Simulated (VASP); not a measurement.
Output of a VASP run:

**OSZICAR**
```
...
  11 F= -.26693380E+03 E0= -.26690635E+03  d E =-.482505E-02  mag=     2.0000
       N       E                     dE             d eps       ncg     rms          rms(c)
DAV:   1    -0.266933899602E+03   -0.10429E-03   -0.31571E-02   712   0.323E-01    0.103E-01
RMM:   2    -0.266934085730E+03   -0.18613E-03   -0.22723E-03   632   0.102E-01    0.259E-02
RMM:   3    -0.266934129604E+03   -0.43874E-04   -0.45051E-04   667   0.463E-02    0.262E-02
RMM:   4    -0.266934130841E+03   -0.12368E-05   -0.61259E-05   532   0.190E-02
  12 F= -.26693413E+03 E0= -.26690669E+03  d E =-.515355E-02  mag=     2.0000
       N       E                     dE             d eps       ncg     rms          rms(c)
DAV:   1    -0.266935884450E+03   -0.17548E-02   -0.11788E-01   648   0.629E-01    0.195E-01
RMM:   2    -0.266936532070E+03   -0.64762E-03   -0.81982E-03   633   0.196E-01    0.564E-02
RMM:   3    -0.266936674823E+03   -0.14275E-03   -0.16670E-03   671   0.871E-02    0.485E-02
RMM:   4    -0.266936675254E+03   -0.43085E-06   -0.23285E-04   649   0.362E-02    0.370E-02
RMM:   5    -0.266936669564E+03    0.56894E-05   -0.83805E-05   616   0.191E-02
  13 F= -.26693667E+03 E0= -.26690945E+03  d E =-.253872E-02  mag=     2.0000
       N       E                     dE             d eps       ncg     rms          rms(c)
DAV:   1    -0.266936744179E+03   -0.68925E-04   -0.17673E-02   704   0.244E-01    0.758E-02
RMM:   2    -0.266936837200E+03   -0.93021E-04   -0.12927E-03   633   0.772E-02    0.256E-02
RMM:   3    -0.266936862291E+03   -0.25091E-04   -0.27450E-04   673   0.350E-02    0.223E-02
RMM:   4    -0.266936861611E+03    0.68062E-06   -0.39398E-05   475   0.148E-02
  14 F= -.26693686E+03 E0= -.26690968E+03  d E =-.273077E-02  mag=     2.0000
       N       E                     dE             d eps       ncg     rms          rms(c)
DAV:   1    -0.266937733928E+03   -0.87164E-03   -0.11746E-01   632   0.618E-01    0.180E-01
RMM:   2    -0.266938337132E+03   -0.60320E-03   -0.73811E-03   633   0.183E-01    0.565E-02
RMM:   3    -0.266938466593E+03   -0.12946E-03   -0.15635E-03   663   0.837E-02    0.485E-02
RMM:   4    -0.266938478403E+03   -0.11810E-04   -0.24079E-04   658   0.357E-02    0.386E-02
RMM:   5    -0.266938470400E+03    0.80036E-05   -0.72640E-05   602   0.181E-02
  15 F= -.26693847E+03 E0= -.26691164E+03  d E =-.160879E-02  mag=     2.0000
       N       E                     dE             d eps       ncg     rms          rms(c)
DAV:   1    -0.266938510174E+03   -0.31770E-04   -0.49256E-03   736   0.127E-01    0.422E-02
RMM:   2    -0.266938524677E+03   -0.14503E-04   -0.35004E-04   633   0.385E-02    0.146E-02
RMM:   3    -0.266938535041E+03   -0.10365E-04   -0.10130E-04   627   0.192E-02    0.138E-02
RMM:   4    -0.266938534597E+03    0.44463E-06   -0.15501E-05   391   0.843E-03
  16 F= -.26693853E+03 E0= -.26691174E+03  d E =-.167299E-02  mag=     2.0000
       N       E                     dE             d eps       ncg     rms          rms(c)
DAV:   1    -0.266939162118E+03   -0.62708E-03   -0.80864E-02   632   0.517E-01    0.177E-01
RMM:   2    -0.266939593388E+03   -0.43127E-03   -0.58682E-03   632   0.163E-01    0.577E-02
RMM:   3    -0.266939698131E+03   -0.10474E-03   -0.13980E-03   662   0.744E-02    0.428E-02
RMM:   4    -0.266939703603E+03   -0.54719E-05   -0.20250E-04   649   0.326E-02    0.339E-02
RMM:   5    -0.266939700089E+03    0.35132E-05   -0.52012E-05   504   0.159E-02
  17 F= -.26693970E+03 E0= -.26691350E+03  d E =-.116549E-02  mag=     2.0000
```

### OUTCAR
```
------------------------ aborting loop because EDIFF is reached ----------------------------------------
  FORCE on cell =-STRESS in cart. coord.  units (eV):
  Direction    XX          YY          ZZ          XY          YZ          ZX
  --------------------------------------------------------------------------------------
  Total       11.5311414     11.8923204     11.4958029     -2.1254334      1.8694627     -2.0562461
  in kB       13.6295116     14.0564158     13.5877424     -2.5122074      2.2096567     -2.4304299
  external PRESSURE =      13.7578900 kB  Pullay stress =       0.0000000 kB
  volume of cell :     1355.51
      direct lattice vectors                 reciprocal lattice vectors
    11.067109208  0.000000000  0.000000000     0.090357832  0.000000000  0.000000000
     0.000000000 11.067109208  0.000000000     0.000000000  0.090357832  0.000000000
     0.000000000  0.000000000 11.067109208     0.000000000  0.000000000  0.090357832
  FREE ENERGIE OF THE ION-ELECTRON SYSTEM (eV)
  ---------------------------------------------------
  free  energy   TOTEN  =      -266.9397000893 eV

  energy  without entropy=     -266.8873076681  energy(sigma->0) =     -266.91350388

 total charge

# of ion       s       p       d       tot
------------------------------------------
    1        1.065   1.216   0.155   2.436
    2        1.053   1.229   0.157   2.439
    3        1.053   1.233   0.158   2.444
    4        1.054   1.218   0.154   2.426
    5        1.062   1.207   0.153   2.422
    6        1.053   1.236   0.158   2.447
    7        1.063   1.205   0.152   2.421
    8        1.063   1.202   0.151   2.416
    9        1.138   0.939   0.099   2.176
   10        1.129   0.946   0.101   2.176
   11        1.053   1.235   0.158   2.446
   12        1.152   0.930   0.097   2.179
   13        1.062   1.205   0.152   2.419
   14        1.065   1.211   0.154   2.430
   15        1.054   1.220   0.154   2.428
   16        1.053   1.231   0.157   2.442
   17        1.057   1.221   0.157   2.435
   18        1.057   1.225   0.157   2.439
   19        1.065   1.218   0.156   2.439
   20        1.058   1.219   0.156   2.433
   21        1.057   1.225   0.157   2.439
   22        1.054   1.221   0.155   2.429
   23        1.058   1.217   0.156   2.431
   24        1.057   1.218   0.156   2.431
   25        1.064   1.202   0.151   2.416
   26        1.053   1.236   0.158   2.447
   27        1.064   1.214   0.154   2.432
   28        1.062   1.208   0.153   2.422
   29        1.064   1.205   0.153   2.422
   30        1.064   1.211   0.153   2.428
   31        1.054   1.220   0.154   2.429
   32        1.025   1.510   0.000   2.535
   33        1.024   1.510   0.000   2.534
   34        1.025   1.511   0.000   2.536
   35        1.018   1.524   0.000   2.541
   36        1.022   1.507   0.000   2.529
   37        1.022   1.506   0.000   2.528
   38        1.018   1.524   0.000   2.541
   39        1.024   1.501   0.000   2.525
   40        1.023   1.502   0.000   2.525
   41        1.024   1.504   0.000   2.527
   42        1.023   1.506   0.000   2.529
   43        1.018   1.524   0.000   2.541
   44        1.021   1.515   0.000   2.537
   45        1.021   1.517   0.000   2.538
   46        1.015   1.522   0.000   2.537
   47        1.053   1.452   0.000   2.505
   48        1.015   1.523   0.000   2.537
...
```
(Selected blocks of OUTCAR.)

File POSCAR:
```
Ga31P31
1
   11.0671092084     0.0000000000     0.0000000000
    0.0000000000    11.0671092084     0.0000000000
   -0.0000000000    -0.0000000000    11.0671092084
Ga P
31 31
Direct
  0.5000000000   0.0000000000   0.0000000000
  0.7500000000   0.2500000000   0.0000000000
  0.7500000000   0.0000000000   0.2500000000
  0.0000000000   0.0000000000   0.0000000000
  0.2500000000   0.2500000000   0.0000000000
  0.5000000000   0.5000000000   0.0000000000
  0.7500000000   0.7500000000   0.0000000000
  0.2500000000   0.0000000000   0.2500000000
  0.5000000000   0.2500000000   0.2500000000
  0.7500000000   0.5000000000   0.2500000000
  0.5000000000   0.0000000000   0.5000000000
  0.7500000000   0.2500000000   0.5000000000
  0.7500000000   0.0000000000   0.7500000000
  0.0000000000   0.5000000000   0.0000000000
  0.2500000000   0.7500000000   0.0000000000
  0.0000000000   0.2500000000   0.2500000000
  0.2500000000   0.5000000000   0.2500000000
  0.5000000000   0.7500000000   0.2500000000
  0.0000000000   0.0000000000   0.5000000000
  0.2500000000   0.2500000000   0.5000000000
  0.7500000000   0.7500000000   0.5000000000
  0.2500000000   0.0000000000   0.7500000000
  0.5000000000   0.2500000000   0.7500000000
  0.7500000000   0.5000000000   0.7500000000
  0.0000000000   0.7500000000   0.2500000000
  0.0000000000   0.5000000000   0.5000000000
  0.2500000000   0.7500000000   0.5000000000
  0.0000000000   0.2500000000   0.7500000000
  0.2500000000   0.5000000000   0.7500000000
  0.5000000000   0.7500000000   0.7500000000
  0.0000000000   0.7500000000   0.7500000000
  0.6250000000   0.1250000000   0.1250000000
  0.8750000000   0.3750000000   0.1250000000
  0.8750000000   0.1250000000   0.3750000000
  0.1250000000   0.1250000000   0.1250000000
  0.3750000000   0.3750000000   0.1250000000
  0.6250000000   0.6250000000   0.1250000000
  0.8750000000   0.8750000000   0.1250000000
  0.3750000000   0.1250000000   0.3750000000
  0.8750000000   0.6250000000   0.3750000000
  0.6250000000   0.1250000000   0.6250000000
  0.8750000000   0.3750000000   0.6250000000
  0.8750000000   0.1250000000   0.8750000000
  0.1250000000   0.6250000000   0.1250000000
  0.3750000000   0.8750000000   0.1250000000
  0.1250000000   0.3750000000   0.3750000000
  0.3741960000   0.6265190000   0.3707680000
  0.6250000000   0.8750000000   0.3750000000
  0.1250000000   0.1250000000   0.6250000000
  0.3737260000   0.3763230000   0.6225320000
  0.6236470000   0.6268760000   0.6282370000
  0.8750000000   0.8750000000   0.6250000000
  0.3750000000   0.1250000000   0.8750000000
  0.6250000000   0.3750000000   0.8750000000
  0.8750000000   0.6250000000   0.8750000000
  0.1250000000   0.8750000000   0.3750000000
  0.1250000000   0.6250000000   0.6250000000
  0.3750000000   0.8750000000   0.6250000000
  0.1250000000   0.3750000000   0.8750000000
  0.3750000000   0.6250000000   0.8750000000
  0.6250000000   0.8750000000   0.8750000000
  0.1250000000   0.8750000000   0.8750000000
```

**Question.** Reconstruct the remaining input files.

**Answer.** This is not unique; one that fits is the input of the run itself, PBE GGA, plane waves, VASP's PBE PAW potentials (set 64).

**KPOINTS**
```
Automatic mesh
0
Gamma
1 1 1
0 0 0
```

**INCAR**
```
LWAVE  =  .FALSE.
LMAXMIX  =  4
ISPIN  =  2
NELMIN  =  4
ISYM  =  0
ISMEAR  =  0   # Gaussian
ISIF  =  2
EDIFF  =  1E-5
PREC  =  Normal
ALGO  =  Fast   # Davidson, then RMM-DIIS
NSW  =  60   # most ionic steps
SYSTEM  =  Ga31P31
GGA  =  PE
IBRION  =  2
MAGMOM  =  62*0.0323
LORBIT  =  10
LCHARG  =  .FALSE.
NELM  =  100   # most electronic steps
ENCUT  =  400
SIGMA  =  0.05   # width (eV)
LREAL  =  Auto
LASPH  =  .TRUE.
NELECT  =  250.0
NUPDOWN  =  2
EDIFFG  =  -0.03
```

POTCAR, in this order: Ga P (PBE.64 set). Program: vasp_gam.

The cell is charged, with a uniform compensating background. The supercell is sampled at Γ alone, which is coarse: total energies, pressure and levels can be off, energies of defects by several tenths of an eV.

The cell is a supercell with a defect, built from GaP (zinc blende): vac_Ga-vac_P, charge -2.
